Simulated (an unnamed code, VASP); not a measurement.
# GaAs (GaAs(110)) in two plane-wave programs, part 2 of 2

Aim: how closely do two programs agree when they are given the same cell, functional and k mesh?  The cell is taken from a series of runs on this material, whose earlier steps may have relaxed or scaled it; both programs get it as it stands.

VASP 6.6.1 and the unnamed code.

So far: The starting structure; the unnamed code: single point, PBE.

### Step 3. VASP: single point, PBE

Level of this step: PBE; plane waves and PAW (Ga_d_GW, As_GW) (VASP).

The same cell, functional, mesh and smearing now go to VASP, with its own data sets and cutoff.

Lines of VASP's logs that name or quote its potential files are left out.

Input file INCAR:

```
SYSTEM = GaAs
PREC = Accurate
ENCUT = 650
EDIFF = 1E-06
NELM = 100
ISMEAR = 0
SIGMA = 0.03
LREAL = .FALSE.
ALGO = Normal
GGA = PE
NBANDS = 100
LORBIT = 11
LWAVE = .FALSE.
LCHARG = .FALSE.
KPAR = 2
NCORE = 2
ISIF = 0
LDIPOL = .TRUE.
IDIPOL = 3
DIPOL = 0.5 0.5 0.5
LVHAR = .TRUE.
```

Input file POSCAR:

```
GaAs
1.0
    4.1549222447      0.0000000000      0.0000000000
    0.0000000000      5.8759473891      0.0000000000
    0.0000000000      0.0000000000     32.1518438136
Ga As
9 9
Direct
    0.0000000000      0.0577497807      0.2632204430
    0.5000000000      0.4843683325      0.3082859639
    0.0000000000      0.9930770182      0.3744059091
    0.5000000000      0.4947087697      0.4364033764
    0.0000000000      0.9973500076      0.5000000000
    0.5000000000      0.4947087697      0.5635966236
    0.0000000000      0.9930770182      0.6255940909
    0.5000000000      0.4843683325      0.6917140361
    0.0000000000      0.0577497807      0.7367795570
    0.0000000000      0.7313785412      0.3115008013
    0.5000000000      0.2598483475      0.2416183464
    0.0000000000      0.7417905528      0.4372233353
    0.5000000000      0.2411667067      0.3732724529
    0.0000000000      0.7417905528      0.5627766647
    0.5000000000      0.2444738938      0.5000000000
    0.0000000000      0.7313785412      0.6884991987
    0.5000000000      0.2411667067      0.6267275471
    0.5000000000      0.2598483475      0.7583816536
```

Input file KPOINTS:

```
Automatic mesh
0
Gamma
6 4 1
0 0 0
```

Potentials, in the order of the species: Ga_d_GW and As_GW (PBE family, release 64).

Started as:

```
$ mpirun -np 4 vasp_std
```

Numbers of over 12 decimals in the logs are rounded to 6 here.

The log of the run:

```text
[banner, memory and clock lines left out]
running    4 mpi-ranks, on    1 nodes
 distrk:  each k-point on    2 cores,    2 groups
 distr:  one band on    2 cores,    1 groups

 POSCAR found type information on POSCAR GaAs
 POSCAR found :  2 types and      18 ions
|                                                                             |
|               ----> ADVICE to this user running VASP <----                  |
|                                                                             |
|     You have a (more or less) 'large supercell' and for larger cells it     |
|     might be more efficient to use real-space projection operators.         |
|     Therefore, try LREAL= Auto in the INCAR file.                           |
|     Mind: For very accurate calculation, you might also keep the            |
|     reciprocal projection scheme (i.e. LREAL=.FALSE.).                      |
|                                                                             |

 LDA part: xc-table for (Slater+PW92), standard interpolation
 POSCAR, INCAR and KPOINTS ok, starting setup
 FFT: planning ... GRIDC
 FFT: planning ... GRID_SOFT
 FFT: planning ... GRID
 WAVECAR not read
 entering main loop
       N       E                     dE             d eps       ncg     rms          rms(c)
DAV:   1     0.183534780149E+04    0.18353E+04   -0.79025E+04  2456   0.195E+03
DAV:   2     0.229499781709E+03   -0.16058E+04   -0.15407E+04  2888   0.491E+02
DAV:   3    -0.444530734934E+02   -0.27395E+03   -0.26562E+03  3032   0.298E+02
DAV:   4    -0.726057334240E+02   -0.28153E+02   -0.27876E+02  3592   0.849E+01
DAV:   5    -0.741605602686E+02   -0.15548E+01   -0.15495E+01  3840   0.223E+01    0.887E+00
DAV:   6    -0.727434383381E+02    0.14171E+01   -0.27248E+00  3776   0.146E+01    0.483E+00
DAV:   7    -0.725218705370E+02    0.22157E+00   -0.16528E+00  3680   0.678E+00    0.147E+00
DAV:   8    -0.725121431246E+02    0.97274E-02   -0.21374E-01  3576   0.564E+00    0.468E-01
DAV:   9    -0.725142041094E+02   -0.20610E-02   -0.42876E-02  3288   0.187E+00    0.146E-01
DAV:  10    -0.725150291277E+02   -0.82502E-03   -0.55517E-03  3656   0.914E-01    0.897E-02
DAV:  11    -0.725156218996E+02   -0.59277E-03   -0.16861E-03  3200   0.505E-01    0.477E-02
DAV:  12    -0.725158339631E+02   -0.21206E-03   -0.62036E-04  3264   0.355E-01    0.224E-02
DAV:  13    -0.725159959503E+02   -0.16199E-03   -0.26283E-04  3656   0.128E-01    0.163E-02
DAV:  14    -0.725162289488E+02   -0.23300E-03   -0.70989E-05  3056   0.934E-02    0.817E-03
[...]
DAV:  18    -0.725165484980E+02   -0.19417E-04   -0.35691E-06  2128   0.123E-02    0.106E-03
DAV:  19    -0.725165627084E+02   -0.14210E-04   -0.10338E-06  1928   0.668E-03    0.717E-04
DAV:  20    -0.725165774192E+02   -0.14711E-04   -0.61879E-07  1816   0.842E-03    0.505E-04
DAV:  21    -0.725165878975E+02   -0.10478E-04   -0.39299E-07  1848   0.489E-03    0.346E-04
DAV:  22    -0.725165953029E+02   -0.74054E-05   -0.25069E-07  1728   0.562E-03    0.216E-04
DAV:  23    -0.725165987980E+02   -0.34951E-05   -0.16889E-07  1760   0.233E-03    0.120E-04
DAV:  24    -0.725165998528E+02   -0.10549E-05   -0.11035E-07  1680   0.240E-03    0.109E-04
DAV:  25    -0.725165999984E+02   -0.14559E-06   -0.62017E-08  1576   0.236E-03
   1 F= -.72516600E+02 E0= -.72516600E+02  d E =-.723574E-18
```

Hardware: 4 MPI ranks of Intel Xeon 6975P-C (Granite Rapids), shared host.

Parts of OUTCAR (step 3):

```text
ion  position               nearest neighbor table
   1  0.000  0.058  0.263-  10 2.47  11 2.49  11 2.49
   2  0.500  0.484  0.308-  11 2.52  13 2.53  10 2.54  10 2.54
   3  0.000  0.993  0.374-  12 2.50  13 2.54  13 2.54  10 2.54
   4  0.500  0.495  0.436-  13 2.52  15 2.52  12 2.53  12 2.53
   5  0.000  0.997  0.500-  12 2.52  14 2.52  15 2.53  15 2.53
   6  0.500  0.495  0.564-  17 2.52  15 2.52  14 2.53  14 2.53
   7  0.000  0.993  0.626-  14 2.50  17 2.54  17 2.54  16 2.54
   8  0.500  0.484  0.692-  18 2.52  17 2.53  16 2.54  16 2.54
   9  0.000  0.058  0.737-  16 2.47  18 2.49  18 2.49
  10  0.000  0.731  0.312-   1 2.47   2 2.54   2 2.54   3 2.54
  11  0.500  0.260  0.242-   1 2.49   1 2.49   2 2.52
  12  0.000  0.742  0.437-   3 2.50   5 2.52   4 2.53   4 2.53
  13  0.500  0.241  0.373-   4 2.52   2 2.53   3 2.54   3 2.54
  14  0.000  0.742  0.563-   7 2.50   5 2.52   6 2.53   6 2.53
  15  0.500  0.244  0.500-   4 2.52   6 2.52   5 2.53   5 2.53
  16  0.000  0.731  0.688-   9 2.47   8 2.54   8 2.54   7 2.54
  17  0.500  0.241  0.627-   6 2.52   8 2.53   7 2.54   7 2.54
  18  0.500  0.260  0.758-   9 2.49   9 2.49   8 2.52

  LATTYP: Found a simple orthorhombic cell.
 ALAT       =     4.1549222447
 B/A-ratio  =     1.4142135624
 C/A-ratio  =     7.7382540322

 Subroutine GETGRP returns: Found  4 space group operations
 (whereof  4 operations were pure point group operations)

The static configuration has the point symmetry C_2v.

 Found     12 irreducible k-points:

   k-points           NKPTS =     12   k-points in BZ     NKDIM =     12   number of bands    NBANDS=    100

   dimension x,y,z NGX =    36 NGY =   50 NGZ =  270
   dimension x,y,z NGXF=    72 NGYF=  100 NGZF=  540

   ENCUT  =  650.0 eV  47.77 Ry    6.91 a.u.   8.64 12.21 66.84*2*pi/ulx,y,z

   NELECT =     162.0000    total number of electrons

 k-points in reciprocal lattice and weights: Automatic mesh
   0.00000000  0.00000000  0.00000000       0.042
   0.16666667  0.00000000  0.00000000       0.083
   0.33333333  0.00000000  0.00000000       0.083
   0.50000000  0.00000000  0.00000000       0.042
   0.00000000  0.25000000  0.00000000       0.083
   0.16666667  0.25000000  0.00000000       0.167
   0.33333333  0.25000000  0.00000000       0.167
   0.50000000  0.25000000  0.00000000       0.083
   0.00000000  0.50000000  0.00000000       0.042
   0.16666667  0.50000000  0.00000000       0.083
   0.33333333  0.50000000  0.00000000       0.083
   0.50000000  0.50000000  0.00000000       0.042

 dipolmoment           0.000000      0.000000      0.000000 electrons x Angstroem

 average (electrostatic) potential at core
       1 -70.7640       2 -70.5798       3 -70.6284       4 -70.6156       5 -70.6244
       6 -70.6156       7 -70.6284       8 -70.5798       9 -70.7640      10 -54.6321
      11 -54.3021      12 -54.6271      13 -54.5919      14 -54.6271      15 -54.6041
      16 -54.6321      17 -54.5919      18 -54.3021

 E-fermi :  -0.3064

 k-point     1 :       0.0000    0.0000    0.0000
  band No.  band energies     occupation
    ...
     77      -0.7749      2.00000
     78      -0.6526      2.00000
     79      -0.6355      2.00000
     80      -0.5768      2.00000
     81      -0.4827      2.00000
     82       0.0297      0.00000
     83       0.8164      0.00000
     84       1.0261      0.00000
     85       1.1130      0.00000
     86       1.2612      0.00000
    ...

 k-point     2 :       0.1667    0.0000    0.0000
  band No.  band energies     occupation
    ...
     77      -1.5368      2.00000
     78      -1.2867      2.00000
     79      -1.2213      2.00000
     80      -0.9844      2.00000
     81      -0.6903      2.00000
     82       1.1961      0.00000
     83       1.5795      0.00000
     84       1.6860      0.00000
     85       2.0193      0.00000
     86       2.0289      0.00000
    ...

 k-point     3 :       0.3333    0.0000    0.0000
  band No.  band energies     occupation
    ...
     77      -2.0369      2.00000
     78      -1.9045      2.00000
     79      -1.5992      2.00000
     80      -1.3090      2.00000
     81      -0.9498      2.00000
     82       0.9385      0.00000
     83       1.0905      0.00000
     84       1.3933      0.00000
     85       1.6983      0.00000
     86       1.8050      0.00000
    ...

  energy-cutoff  :      650.00
  volume of cell :      784.96
      direct lattice vectors                 reciprocal lattice vectors
     4.154922245  0.000000000  0.000000000     0.240678391  0.000000000  0.000000000
     0.000000000  5.875947389  0.000000000     0.000000000  0.170185322  0.000000000
     0.000000000  0.000000000 32.151843814     0.000000000  0.000000000  0.031102415

 POSITION                                       TOTAL-FORCE (eV/Angst)
 -----------------------------------------------------------------------------------
      0.00000      0.33933      8.46302         0.000000      0.009516      0.004014
      2.07746      2.84612      9.91196        -0.000000      0.016774      0.020696
      0.00000      5.83527     12.03784         0.000000     -0.016354      0.004848
      2.07746      2.90688     14.03117        -0.000000     -0.027068      0.015082
      0.00000      5.86038     16.07592         0.000000     -0.007319      0.000000
      2.07746      2.90688     18.12067        -0.000000     -0.027068     -0.015082
      0.00000      5.83527     20.11400         0.000000     -0.016354     -0.004848
      2.07746      2.84612     22.23988        -0.000000      0.016774     -0.020696
      0.00000      0.33933     23.68882         0.000000      0.009516     -0.004014
      0.00000      4.29754     10.01533         0.000000      0.010095      0.014576
      2.07746      1.52686      7.76848         0.000000      0.017203      0.050806
      0.00000      4.35872     14.05754         0.000000     -0.014449      0.008548
      2.07746      1.41708     12.00140         0.000000      0.019527      0.014452
      0.00000      4.35872     18.09431         0.000000     -0.014449     -0.008548
      2.07746      1.43652     16.07592         0.000000     -0.023169      0.000000
      0.00000      4.29754     22.13652         0.000000      0.010095     -0.014576
      2.07746      1.41708     20.15045         0.000000      0.019527     -0.014452
      2.07746      1.52686     24.38337         0.000000      0.017203     -0.050806
 -----------------------------------------------------------------------------------
    total drift:                                0.000000      0.000559     -0.000000

  FREE ENERGIE OF THE ION-ELECTRON SYSTEM (eV)
  ---------------------------------------------------
  free  energy   TOTEN  =       -72.5165999984 eV

  energy  without entropy=      -72.5165999984  energy(sigma->0) =      -72.51660000

 vacuum level on the upper side and lower side of the slab         4.525         4.525

 total charge
# of ion       s       p       d       tot
------------------------------------------
    1        0.951   0.632   9.959  11.542
    2        0.880   0.708   9.975  11.564
    3        0.882   0.712   9.973  11.567
    4        0.882   0.711   9.974  11.567
    5        0.882   0.713   9.974  11.568
    6        0.882   0.711   9.974  11.567
    7        0.882   0.712   9.973  11.567
    8        0.880   0.708   9.975  11.564
    9        0.951   0.632   9.959  11.542
   10        1.209   1.507   0.026   2.742
   11        1.256   1.428   0.022   2.706
   12        1.207   1.507   0.026   2.740
   13        1.208   1.502   0.025   2.736
   14        1.207   1.507   0.026   2.740
   15        1.207   1.506   0.025   2.738
   16        1.209   1.507   0.026   2.742
   17        1.208   1.502   0.025   2.736
   18        1.256   1.428   0.022   2.706
--------------------------------------------------
tot         19.040  19.634  89.960 128.634

[... 3 further parts left out ...]
```

### Step 4. Differences

Known differences besides the PAW data sets themselves: the data sets hold 252 valence electrons in the unnamed code (default PAW (the set named soft_2) files) and 162 in VASP; the cutoff is 420 eV in the unnamed code and 650 eV in VASP; VASP leaves aspherical gradient terms in its spheres out (LASPH is not set), the unnamed code keeps them. Total energies have different zeros and are not compared.

The two programs side by side:

```csv
quantity,unnamed code,VASP,difference
gap on the k mesh (eV),0.522,0.512,+0.010
```

At this near-relaxed geometry the largest component of a force difference is 30 meV/Å.

### Step 5. Further runs

How far does this hang on the set-up? Further runs change one program's set-up at a time, as the table lists.

```csv
run,difference in gap on the k mesh (eV)
as above,0.0097
VASP with the data sets Ga_h and As,0.0012
```

### Step 6. Summary of results

```yaml
difference_in_gap_on_the_k_mesh_single_point_pbe: 0.0097 eV
r_m_s_force_difference_single_point_pbe: 6.9 meV/Å
```

In words: The r.m.s. force difference is 6.9 meV/Å (single point, PBE), within the 12 meV/Å picked in this series as the mark of a large difference. For single point, PBE: with VASP with the data sets Ga_h and As the difference in gap on the k mesh shrinks in size, from 0.0097 to 0.0012 eV. How closely two codes agree says nothing of how well the functional describes the real material.

[Lines on the potential files, build, host, timing and source positions are cut from VASP's logs without a mark.]

[Logs are printed without paths, hosts, clocks, repeated set-up lines and the standing remarks that a program may print on its own settings, such as how far it seeks lower states.]

[Hosts, paths, dates, database ids (printed as entryN), source tags and the programs' standing remarks are cut or masked in the printed files.]
